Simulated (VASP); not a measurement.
A cell of SnTe (rock salt) near equilibrium:

```yaml
crystal:
  lattice:
    - [0.00000, 3.20223, 3.20223]
    - [3.20223, 0.00000, 3.20223]
    - [3.20223, 3.20223, 0.00000]
  atoms:
    - { symbol: Sn, position: [0.00000, 0.00000, 0.00000] }
    - { symbol: Te, position: [0.50000, 0.50000, 0.50000] }
```

Calculation: PBE GGA, VASP's PBE PAW potentials (set 64) (plane waves; VASP 6.6.1).

Unless said otherwise, spin-orbit coupling is left out, though it shifts the bands of the heavy elements here.

```tsv
run	ΔE (meV/atom)	σxx	σyy	σzz	largest shear component, with its sign (GPa)	largest force (eV/Å)	gap (eV)
as it is	0.0	0.12	0.12	0.12	0.00	0.000	0.04
after one change	0.2	0.11	0.11	0.10	0.18	0.000	0.00
```
Stress is in GPa, positive when the cell is compressed; gaps are those on the k-mesh, and 0.00 means metallic.

Q: Name the change that produced these shifts.
A. uniaxial strain of -1.0 % along x
B. shear strain γ_xy = -1.5 %
C. isotropic strain of -3.0 %
D. atom 2 (Te) moved by 0.150 Å along y

A: B, shear strain γ_xy = -1.5 %

The compound is SnTe in the rock salt structure, which distorts at low temperature.
